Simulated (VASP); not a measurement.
```
HfN
1.0
    0.00000     2.26000     2.26000
    2.26000     0.00000     2.26000
    2.26000     2.26000     0.00000
Hf N
1 1
Direct
  0.00000   0.00000   0.00000
  0.50000   0.50000   0.50000
```

The base run (VASP): PBE GGA, plane waves, VASP's PBE PAW potentials (set 64). Settings: 520 eV cut-off, 13×13×13 Γ-centred mesh, first-order Methfessel-Paxton smearing of 0.10 eV, potentials Hf_pv N.

One setting is varied; ΔE counts from the base run. The base run took about 10 core-seconds. The timings are rough (shared machines, no repeats); factors under 2 mean little.

Pressures at a finite cut-off, here 520 eV, hold a Pulay part, which wasn't tested here.

| setting | cost over the base run | electronic steps | ΔE (meV/atom) | pressure (GPa) |
|---|---|---|---|---|
| PREC = Low | within a factor of 2 | 13 | -0.4 | 2.63 |
| PREC = Normal | within a factor of 2 | 13 | 0.0 | 2.63 |
| LASPH = .FALSE. | within a factor of 2 | 13 | 0.0 | 2.62 |
| PREC = Single | within a factor of 2 | 13 | -0.1 | 2.65 |
| base run | reference | 13 | 0.0 | 2.62 |
| ADDGRID = .TRUE. | within a factor of 2 | 13 | 0.0 | 2.62 |
| LREAL = Auto | within a factor of 2 | 13 | -0.1 | 2.63 |

Left out are runs that failed, have no time on record or changed the cell.

The compound is HfN in the rock salt structure. The cell was not relaxed at this level.
